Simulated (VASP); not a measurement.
Level of theory: PBE GGA, VASP's PBE PAW potentials (set 64) (plane waves; VASP).

The input files of a VASP run:

POSCAR:
```
MoSe2
15.0361470
  0.1104697962  -0.1913393284   0.0000000000
  0.1104697962   0.1913393284   0.0000000000
  0.0000000000   0.0000000000   1.0000000082
Mo Se
2 4
Cartesian
  0.1104697962   0.0637799037   0.2500000021
  0.1104697962  -0.0637799037   0.7500000062
  0.1104697962   0.0637799037   0.8611254334
  0.1104697962  -0.0637799037   0.3611254293
  0.1104697962  -0.0637799037   0.1388745748
  0.1104697962   0.0637799037   0.6388745789
```

KPOINTS:
```
Automatic mesh
0
Gamma
9 9 2
0 0 0
```

### INCAR
```
ALGO=Normal
EDIFF=1E-7
ENCUT=520
GGA=PE
ISIF=2
ISMEAR=-5
LASPH=.True.
LCHARG=.True.
LEFG=.True.
LMAXMIX=4
LORBIT=11
LREAL=.False.
LWAVE=.False.
NEDOS=601
NELM=100
PREC=Accurate
SYSTEM=MoSe2
```

POTCAR, in this order: Mo_sv Se (PBE.64 set). Program: vasp_std.

Output of the run:

File OUTCAR:
```
 ion  position               nearest neighbor table
   1  0.333  0.667  0.250-   4 2.54   5 2.54   4 2.54   5 2.54   4 2.54   5 2.54
   2  0.667  0.333  0.750-   3 2.54   6 2.54   3 2.54   6 2.54   3 2.54   6 2.54
   3  0.333  0.667  0.861-   2 2.54   2 2.54   2 2.54
   4  0.667  0.333  0.361-   1 2.54   1 2.54   1 2.54
   5  0.667  0.333  0.139-   1 2.54   1 2.54   1 2.54
   6  0.333  0.667  0.639-   2 2.54   2 2.54   2 2.54
  LATTYP: Found a hexagonal cell.
 ALAT       =     3.3220805631
 C/A-ratio  =     4.5261235655
 Subroutine PRICEL returns:
 Original cell was already a primitive cell.
 Subroutine GETGRP returns: Found 24 space group operations
The static configuration has the point symmetry D_3d.
 The point group associated with its full space group is D_6h.
The dynamic configuration has the point symmetry D_3d.
 Subroutine INISYM returns: Found 24 space group operations
 Subroutine IBZKPT returns following result:
 Found     24 irreducible k-points:

 Following reciprocal coordinates:
            Coordinates               Weight
  0.000000  0.000000  0.000000      1.000000
  0.111111  0.000000  0.000000      6.000000
  0.222222  0.000000  0.000000      6.000000
  0.333333  0.000000  0.000000      6.000000
  0.444444  0.000000  0.000000      6.000000
  0.111111  0.111111  0.000000      6.000000
  0.222222  0.111111  0.000000     12.000000
  0.333333  0.111111  0.000000     12.000000
  0.444444  0.111111  0.000000      6.000000
  0.222222  0.222222  0.000000      6.000000
  0.333333  0.222222  0.000000     12.000000
  0.333333  0.333333  0.000000      2.000000
  0.000000  0.000000  0.500000      1.000000
  0.111111  0.000000  0.500000      6.000000
  0.222222  0.000000  0.500000      6.000000
  0.333333  0.000000  0.500000      6.000000
  0.444444  0.000000  0.500000      6.000000
  0.111111  0.111111  0.500000      6.000000
...
```

OSZICAR:
```
       N       E                     dE             d eps       ncg     rms          rms(c)
DAV:   1     0.440539069866E+03    0.44054E+03   -0.28557E+04  1704   0.153E+03
DAV:   2    -0.164619007665E+02   -0.45700E+03   -0.44831E+03  1915   0.369E+02
DAV:   3    -0.414251044269E+02   -0.24963E+02   -0.24790E+02  1893   0.744E+01
DAV:   4    -0.420596628465E+02   -0.63456E+00   -0.63263E+00  1880   0.112E+01
DAV:   5    -0.420740287900E+02   -0.14366E-01   -0.14360E-01  1971   0.157E+00    0.241E+01
DAV:   6    -0.408111508073E+02    0.12629E+01   -0.18361E+01  1649   0.214E+01    0.742E+00
DAV:   7    -0.403445132885E+02    0.46664E+00   -0.11297E+01  1684   0.150E+01    0.659E+00
DAV:   8    -0.399857946839E+02    0.35872E+00   -0.15672E+00  1910   0.640E+00    0.155E+00
DAV:   9    -0.399872124895E+02   -0.14178E-02   -0.15748E-01  1962   0.188E+00    0.914E-01
DAV:  10    -0.399829335794E+02    0.42789E-02   -0.31984E-02  1970   0.992E-01    0.141E-01
DAV:  11    -0.399833399753E+02   -0.40640E-03   -0.10598E-03  1812   0.189E-01    0.500E-02
DAV:  12    -0.399834358866E+02   -0.95911E-04   -0.39103E-04  1930   0.111E-01    0.190E-02
DAV:  13    -0.399834762055E+02   -0.40319E-04   -0.61402E-05  1768   0.384E-02    0.114E-02
DAV:  14    -0.399834815400E+02   -0.53345E-05   -0.16608E-05  2070   0.205E-02    0.372E-03
DAV:  15    -0.399834819370E+02   -0.39703E-06   -0.96067E-07  1761   0.445E-03    0.258E-03
DAV:  16    -0.399834820955E+02   -0.15845E-06   -0.38408E-07  1574   0.303E-03    0.762E-04
DAV:  17    -0.399834820790E+02    0.16487E-07   -0.31218E-08  1227   0.102E-03
   1 F= -.39983482E+02 E0= -.39983482E+02  d E =0.000000E+00
```

**OUTCAR**
```
------------------------ aborting loop because EDIFF is reached ----------------------------------------
  FORCE on cell =-STRESS in cart. coord.  units (eV):
  Direction    XX          YY          ZZ          XY          YZ          ZX
  --------------------------------------------------------------------------------------
  Total       -0.0086170     -0.0086170     -0.0461874     -0.0000000      0.0000000     -0.0000000
  in kB       -0.0960680     -0.0960680     -0.5149278     -0.0000000      0.0000000     -0.0000000
  external PRESSURE =      -0.2356879 kB  Pullay stress =       0.0000000 kB
  volume of cell :      143.71
      direct lattice vectors                 reciprocal lattice vectors
     1.661040094 -2.877006269  0.000000000     0.301016214 -0.173791766  0.000000000
     1.661040094  2.877006269  0.000000000     0.301016214  0.173791766  0.000000000
     0.000000000  0.000000000 15.036147123     0.000000000  0.000000000  0.066506399
  FREE ENERGIE OF THE ION-ELECTRON SYSTEM (eV)
  ---------------------------------------------------
  free  energy   TOTEN  =       -39.9834820790 eV

  energy  without entropy=      -39.9834820790  energy(sigma->0) =      -39.98348208

 total charge

# of ion       s       p       d       tot
------------------------------------------
    1        2.269   6.178   3.918  12.365
    2        2.269   6.178   3.918  12.365
    3        1.477   2.322   0.060   3.859
    4        1.477   2.322   0.060   3.859
    5        1.477   2.322   0.060   3.859
    6        1.477   2.322   0.060   3.859
--------------------------------------------------
tot         10.447  21.643   8.075  40.165

 Electric field gradients after diagonalization (V/A^2)
 (convention: |V_zz| > |V_xx| > |V_yy|)
----------------------------------------------------------------------
 ion       V_xx      V_yy      V_zz     asymmetry (V_yy - V_xx)/ V_zz
----------------------------------------------------------------------
   1      36.216    36.211   -72.427       0.000
   2      36.216    36.211   -72.427       0.000
   3      51.014    51.014  -102.029       0.000
   4      51.014    51.014  -102.029       0.000
   5      51.014    51.014  -102.029       0.000
   6      51.014    51.014  -102.029       0.000
```
(Selected blocks of OUTCAR.)

OUTCAR:
```
 val. band max:        4.2853114712   @ k =   0.3333   0.3333   0.0000

 cond. band min:       5.7117526023   @ k =   0.3333   0.3333   0.0000


 Fermi energy:         4.3399583354

 k-point     1 :       0.0000    0.0000    0.0000
  band No.  band energies     occupation
      1     -56.5786      2.00000
      2     -56.5786      2.00000
      3     -30.7201      2.00000
      4     -30.7201      2.00000
      5     -30.5613      2.00000
      6     -30.5613      2.00000
      7     -30.5613      2.00000
      8     -30.5613      2.00000
      9      -9.8973      2.00000
     10      -9.8623      2.00000
     11      -8.9146      2.00000
     12      -8.8586      2.00000
     13      -1.2326      2.00000
     14      -0.9549      2.00000
     15       2.0292      2.00000
     16       2.1435      2.00000
     17       2.1435      2.00000
     18       2.1449      2.00000
     19       2.1449      2.00000
     20       2.9162      2.00000
     21       3.1135      2.00000
     22       3.1135      2.00000
     23       3.1177      2.00000
     24       3.1178      2.00000
     25       3.7971      2.00000
     26       4.2647      2.00000
     27       7.0823      0.00000
     28       7.0829      0.00000
     29       7.0903      0.00000
     30       7.0904      0.00000
     31       7.3168      0.00000

 k-point     2 :       0.1111    0.0000    0.0000
  band No.  band energies     occupation
      1     -56.5762      2.00000
      2     -56.5761      2.00000
      3     -30.7143      2.00000
      4     -30.7143      2.00000
      5     -30.5895      2.00000
      6     -30.5895      2.00000
      7     -30.5678      2.00000
      8     -30.5678      2.00000
      9      -9.7353      2.00000
     10      -9.7007      2.00000
     11      -8.8245      2.00000
     12      -8.7713      2.00000
     13      -1.0325      2.00000
     14      -0.7562      2.00000
     15       1.7209      2.00000
     16       1.7271      2.00000
     17       1.7312      2.00000
...
```

Without a dispersion term in the relaxation, distances and binding between the weakly bound layers, chains or molecules are unreliable, and so is what depends on them.

The compound is MoSe2 in the 2H layered structure. It was relaxed first, which changed the volume by +19 %.
